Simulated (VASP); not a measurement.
# Ba3Hf (Pm-3m) in VASP: single point with LDA

Aim: the single point of Ba3Hf with LDA.

All numbers are computed with VASP 6.6.1; they aren't measurements. Logs are shortened: lines on timing, memory, paths and dates and some standing lists are left out, and cuts for length are marked.

### 1 The crystal as given

Symmetry: Pm-3m, No. 221, cubic system. Conventional cell: a = 5.876 Å, b = 5.876 Å, c = 5.876 Å, α = 90.00°, β = 90.00°, γ = 90.00°. Hf (site symmetry m-3m) is surrounded by 12 Ba at 4.15 Å. Ba (site symmetry 4/mmm) is surrounded by 4 Hf at 4.15 Å and 8 Ba at 4.15 Å.

The cell was built by a generator and needn't be a form met in nature.

### 2 Single point, LDA

The input, INCAR:

```
  ALGO = Fast
  EDIFF = 1E-7
  ENCUT = 520
  ISIF = 2
  ISMEAR = 0
  LASPH = True
  LCHARG = False
  LREAL = False
  LWAVE = False
  NBANDS = 28
  NELM = 100
  PREC = Accurate
  SIGMA = 0.1
```

The input, KPOINTS:

```
k-points
0
Gamma
  4 4 4
```

The input, POSCAR:

```
Ba3Hf
1.0
    5.8756634200      0.0000000000      0.0000000000
    0.0000000000      5.8756634200      0.0000000000
    0.0000000000      0.0000000000      5.8756634200
Hf Ba
1 3
Direct
    0.0000000000      0.0000000000      0.0000000000
    0.0000000000      0.5000000000      0.5000000000
    0.5000000000      0.0000000000      0.5000000000
    0.5000000000      0.5000000000      0.0000000000
```

Potentials or basis: VASP PAW LDA potentials, release 64 (Hf_pv, Ba_sv).

Started as:

```bash
$ cat potpaw_LDA.64/Hf_pv/POTCAR potpaw_LDA.64/Ba_sv/POTCAR > POTCAR
$ mpirun -np 1 vasp_std > vasp.out
```

OUTCAR:

```text
EDIFF = 1E-7
   ENCUT = 520
   ISIF = 2
   ISMEAR = 0
   LASPH = True
   LREAL = False
   NELM = 100
   PREC = Accurate

 ion  position               nearest neighbor table
   1  0.000  0.000  0.000-   2 4.15   3 4.15   4 4.15   2 4.15   3 4.15   2 4.15   4 4.15   2 4.15
                             3 4.15   4 4.15   3 4.15   4 4.15
   2  0.000  0.500  0.500-   1 4.15   3 4.15   4 4.15   1 4.15   4 4.15   1 4.15   3 4.15   1 4.15
                             3 4.15   4 4.15   4 4.15   3 4.15
   3  0.500  0.000  0.500-   1 4.15   2 4.15   4 4.15   1 4.15   4 4.15   2 4.15   4 4.15   4 4.15
                             1 4.15   2 4.15   1 4.15   2 4.15
   4  0.500  0.500  0.000-   1 4.15   2 4.15   3 4.15   2 4.15   3 4.15   1 4.15   3 4.15   3 4.15
                             1 4.15   2 4.15   2 4.15   1 4.15

  LATTYP: Found a simple cubic cell.
 ALAT       =     5.8756634200

  Lattice vectors:

 A1 = (   5.8756634200,   0.0000000000,   0.0000000000)
 A2 = (   0.0000000000,   5.8756634200,   0.0000000000)
 A3 = (   0.0000000000,   0.0000000000,   5.8756634200)

Analysis of symmetry for initial positions (statically):
=====================================================================
 Subroutine PRICEL returns:
 Original cell was already a primitive cell.

 Routine SETGRP: Setting up the symmetry group for a
 simple cubic supercell.

 Subroutine GETGRP returns: Found 48 space group operations
 (whereof 48 operations were pure point group operations)
 out of a pool of 48 trial point group operations.

The static configuration has the point symmetry O_h .

Analysis of symmetry for dynamics (positions and initial velocities):
=====================================================================
 Subroutine PRICEL returns:
 Original cell was already a primitive cell.

 Routine SETGRP: Setting up the symmetry group for a
 simple cubic supercell.

 Subroutine GETGRP returns: Found 48 space group operations
 (whereof 48 operations were pure point group operations)
 out of a pool of 48 trial point group operations.

The dynamic configuration has the point symmetry O_h .

 Subroutine INISYM returns: Found 48 space group operations
 (whereof 48 operations are pure point group operations),
 and found     1 'primitive' translations

----------------------------------------------------------------------------------------

                                     Primitive cell

  volume of cell :     202.8480

  direct lattice vectors                    reciprocal lattice vectors
     5.875663420  0.000000000  0.000000000     0.170193547  0.000000000  0.000000000
     0.000000000  5.875663420  0.000000000     0.000000000  0.170193547  0.000000000
     0.000000000  0.000000000  5.875663420     0.000000000  0.000000000  0.170193547

  length of vectors
     5.875663420  5.875663420  5.875663420     0.170193547  0.170193547  0.170193547

  position of ions in fractional coordinates (direct lattice)
     0.000000000  0.000000000  0.000000000
     0.000000000  0.500000000  0.500000000
     0.500000000  0.000000000  0.500000000
     0.500000000  0.500000000  0.000000000

  ion indices of the primitive-cell ions
   primitive index   ion index
                 1           1
                 2           2
                 3           3
                 4           4

----------------------------------------------------------------------------------------

 KPOINTS: k-points

Automatic generation of k-mesh.
 Grid dimensions read from file:
 generate k-points for:    4    4    4

 Generating k-lattice:

  Cartesian coordinates                     Fractional coordinates (reciprocal lattice)
     0.042548387  0.000000000  0.000000000     0.250000000  0.000000000  0.000000000
     0.000000000  0.042548387  0.000000000     0.000000000  0.250000000  0.000000000
     0.000000000  0.000000000  0.042548387     0.000000000  0.000000000  0.250000000

  Length of vectors
     0.042548387  0.042548387  0.042548387

  Shift w.r.t. Gamma in fractional coordinates (k-lattice)
     0.000000000  0.000000000  0.000000000

 Subroutine IBZKPT returns following result:
 ===========================================

 Found     10 irreducible k-points:

 Following reciprocal coordinates:
            Coordinates               Weight
  0.000000  0.000000  0.000000      1.000000
  0.250000  0.000000  0.000000      6.000000
  0.500000  0.000000  0.000000      3.000000
  0.250000  0.250000  0.000000     12.000000
  0.500000  0.250000  0.000000     12.000000
  0.500000  0.500000  0.000000      3.000000
  0.250000  0.250000  0.250000      8.000000
  0.500000  0.250000  0.250000     12.000000
  0.500000  0.500000  0.250000      6.000000
  0.500000  0.500000  0.500000      1.000000
   k-points           NKPTS =     10   k-points in BZ     NKDIM =     10   number of bands    NBANDS=     28
   number of dos      NEDOS =    301   number of ions     NIONS =      4
   total plane-waves  NPLWV = 110592
   dimension x,y,z NGX =    48 NGY =   48 NGZ =   48
   dimension x,y,z NGXF=    96 NGYF=   96 NGZF=   96
   ions per type =               1   3
   NGX,Y,Z   is equivalent  to a cutoff of  13.58, 13.58, 13.58 a.u.
   NGXF,Y,Z  is equivalent  to a cutoff of  27.16, 27.16, 27.16 a.u.
 SYSTEM =  unknown system
   PREC   = accura    normal or accurate (medium, high low for compatibility)
   ISTART =      0    job   : 0-new  1-cont  2-samecut
   ICHARG =      2    charge: 1-file 2-atom 10-const
   ISPIN  =      1    spin polarized calculation?
   LNONCOLLINEAR =      F non collinear calculations
   LSORBIT =      F    spin-orbit coupling
   LASPH  =      T    aspherical Exc in radial PAW
   ENCUT  =  520.0 eV  38.22 Ry    6.18 a.u.  10.92 10.92 10.92*2*pi/ulx,y,z
   NELM   =    100;   NELMIN=  2; NELMDL= -5     # of ELM steps
   EDIFF  = 0.1E-06   stopping-criterion for ELM
   LREAL  =      F    real-space projection
   EDIFFG = 0.1E-05   stopping-criterion for IOM
   NSW    =      0    number of steps for IOM
   IBRION =     -1    ionic relax: 0-MD 1-quasi-New 2-CG
   NFREE  =      0    steps in history (QN), initial steepest desc. (CG)
   ISIF   =      2    stress and relaxation
   ISYM   =      2    0-nonsym 1-usesym 2-fastsym
   POTIM  = 0.5000    time-step for ionic-motion
   TEBEG  =    0.0;   TEEND  =   0.0 temperature during run
   PSTRESS=    0.0 pullay stress
   NELECT =      40.0000    total number of electrons
   NUPDOWN=      -1.0000    fix difference up-down
   EMIN   =  10.00;   EMAX   =-10.00  energy-range for DOS
   EFERMI =   0.00;   METHOD = LEGACY
   ISMEAR =     0;   SIGMA  =   0.10  broadening in eV -4-tet -1-fermi 0-gaus
   EFERMI_NEDOS =   21; number of points for ismear=-14 and -15
   IALGO  =     68    algorithm
   IMIX   =      4    mixing-type and parameters
     AMIX     =   0.40;   BMIX     =  1.00
     AMIX_MAG =   1.60;   BMIX_MAG =  1.00
  volume/ion in A,a.u.               =      50.71       342.22
  Fermi-wavevector in a.u.,A,eV,Ry     =   0.952879  1.800681 12.353805  0.907979
  Thomas-Fermi vector in A             =   2.081483
   LORBIT       =      0    0 simple, 1 ext, 2 COOP (PROOUT), +10 PAW based schemes
   GGA     = CA    functional components
   LHFCALC =     F    Hartree Fock is set to
   AEXX    =    0.0000 exact exchange contribution
   IVDW    =     0    specifies the selected vdW correction
   LEPSILON=     F    determine dielectric tensor
   LRPA    =     F    only Hartree local field effects (RPA)
 non-spin polarized calculation
 RMM-DIIS sequential band-by-band and
 Gauss-broadening in eV      SIGMA  =   0.10
  energy-cutoff  :      520.00
  volume of cell :      202.85
 maximum number of plane-waves:      5520
 NGX is ok and might be reduce to    48
   NGX = 21   NGY = 21   NGZ = 21

 number of electron      40.0000003 magnetization

 Free energy of the ion-electron system (eV)
  ---------------------------------------------------
  ext. energy  EPLUGINS =         0.00000000
  ---------------------------------------------------
  free energy    TOTEN  =       -14.28731295 eV

  energy without entropy =      -14.22701910  energy(sigma->0) =      -14.25716603

 E-fermi :   1.7937     XC(G=0):  -8.2941

 val. band max:        1.7899536413   @ k =   0.5000   0.0000   0.0000
 cond. band min:       1.8135115660   @ k =   0.2500   0.2500   0.2500
 fundamental gap:      0.0235579247
 Fermi energy:         1.7936854325

 k-point     1 :       0.0000    0.0000    0.0000
  band No.  band energies     occupation
      1     -30.0616      2.00000
      2     -30.0616      2.00000
      3     -30.0616      2.00000
      4     -26.5987      2.00000
      5     -26.4965      2.00000
      6     -26.4965      2.00000
[... 20 lines left out ...]
     27       3.8500      0.00000
     28       3.8500      0.00000

 k-point     2 :       0.2500    0.0000    0.0000
  band No.  band energies     occupation
      1     -30.0617      2.00000
      2     -30.0616      2.00000
      3     -30.0616      2.00000
      4     -26.5857      2.00000
      5     -26.5095      2.00000
      6     -26.4964      2.00000
[... 20 lines left out ...]
     27       3.6821      0.00000
     28       3.6822      0.00000

 k-point     3 :       0.5000    0.0000    0.0000
  band No.  band energies     occupation
      1     -30.0618      2.00000
      2     -30.0616      2.00000
      3     -30.0616      2.00000
      4     -26.5645      2.00000
      5     -26.5307      2.00000
      6     -26.4962      2.00000
[... 20 lines left out ...]
     27       3.9227      0.00000
     28       4.0274      0.00000

 k-point     4 :       0.2500    0.2500    0.0000
  band No.  band energies     occupation
      1     -30.0617      2.00000
      2     -30.0617      2.00000
      3     -30.0616      2.00000
      4     -26.5741      2.00000
      5     -26.5134      2.00000
      6     -26.5038      2.00000
[... 144 lines left out ...]
     27       3.5593      0.00000
     28       3.6307      0.00000

 k-point     9 :       0.5000    0.5000    0.2500
  band No.  band energies     occupation
      1     -30.0617      2.00000
      2     -30.0617      2.00000
      3     -30.0616      2.00000
      4     -26.5302      2.00000
      5     -26.5301      2.00000
      6     -26.5301      2.00000
[... 20 lines left out ...]
     27       3.3319      0.00000
     28       3.8619      0.00000

 k-point    10 :       0.5000    0.5000    0.5000
  band No.  band energies     occupation
      1     -30.0617      2.00000
      2     -30.0617      2.00000
      3     -30.0617      2.00000
      4     -26.5300      2.00000
      5     -26.5300      2.00000
      6     -26.5300      2.00000
[... 20 lines left out ...]
     27       3.7330      0.00000
     28       3.8110      0.00000

------------------------ aborting loop because EDIFF is reached ----------------------------------------

  FORCE on cell =-STRESS in cart. coord.  units (eV):
  Direction    XX          YY          ZZ          XY          YZ          ZX
  --------------------------------------------------------------------------------------
  -------------------------------------------------------------------------------------
  Total       -4.3977826     -4.3977826     -4.3977826     -0.0000000      0.0000000     -0.0000000
  in kB      -34.7355047    -34.7355047    -34.7355047     -0.0000000      0.0000000     -0.0000000
  external PRESSURE =     -34.7355047 kB  Pullay stress =       0.0000000 kB

 VOLUME and BASIS-vectors are now :
 -----------------------------------------------------------------------------
  energy-cutoff  :      520.00
  volume of cell :      202.85
      direct lattice vectors                 reciprocal lattice vectors
     5.875663420  0.000000000  0.000000000     0.170193547  0.000000000  0.000000000
     0.000000000  5.875663420  0.000000000     0.000000000  0.170193547  0.000000000
     0.000000000  0.000000000  5.875663420     0.000000000  0.000000000  0.170193547

 POSITION                                       TOTAL-FORCE (eV/Angst)
 -----------------------------------------------------------------------------------
      0.00000      0.00000      0.00000         0.000000      0.000000      0.000000
      0.00000      2.93783      2.93783         0.000000      0.000000      0.000000
      2.93783      0.00000      2.93783         0.000000      0.000000      0.000000
      2.93783      2.93783      0.00000         0.000000      0.000000      0.000000
 -----------------------------------------------------------------------------------
    total drift:                                0.000000     -0.000000     -0.000000

  FREE ENERGIE OF THE ION-ELECTRON SYSTEM (eV)
  ---------------------------------------------------
  free  energy   TOTEN  =       -14.2873129525 eV

  energy  without entropy=      -14.2270191005  energy(sigma->0) =      -14.25716603
```

Wall time 62 s (1 thread of Intel Xeon 6975P-C (Granite Rapids), shared host); peak memory 0.27 GiB.

What came out:

```
Free energy            : -14.2873 eV
Pressure               : -3.5 GPa
Band gap on the k mesh : none (metal or under the smearing width)
```

Levels at points of the mesh, in eV from the Fermi level:
| k point | band 16 | band 17 | band 18 | band 19 | band 20 | band 21 | band 22 | band 23 |
| --- | --- | --- | --- | --- | --- | --- | --- | --- |
| (0.00, 0.00, 0.00) | -3.67 | -1.43 | -0.96 | -0.96 | -0.49 | -0.49 | -0.49 | 1.46 |
| (0.50, 0.00, 0.00) | -2.66 | -1.56 | -0.30 | -0.26 | 0.00 | 0.37 | 0.37 | 0.50 |
| (0.50, 0.50, 0.00) | -2.25 | -0.63 | -0.63 | -0.38 | 0.22 | 0.28 | 0.34 | 0.34 |
| (0.50, 0.50, 0.50) | -2.69 | -1.00 | -1.00 | -1.00 | 0.67 | 0.99 | 0.99 | 0.99 |
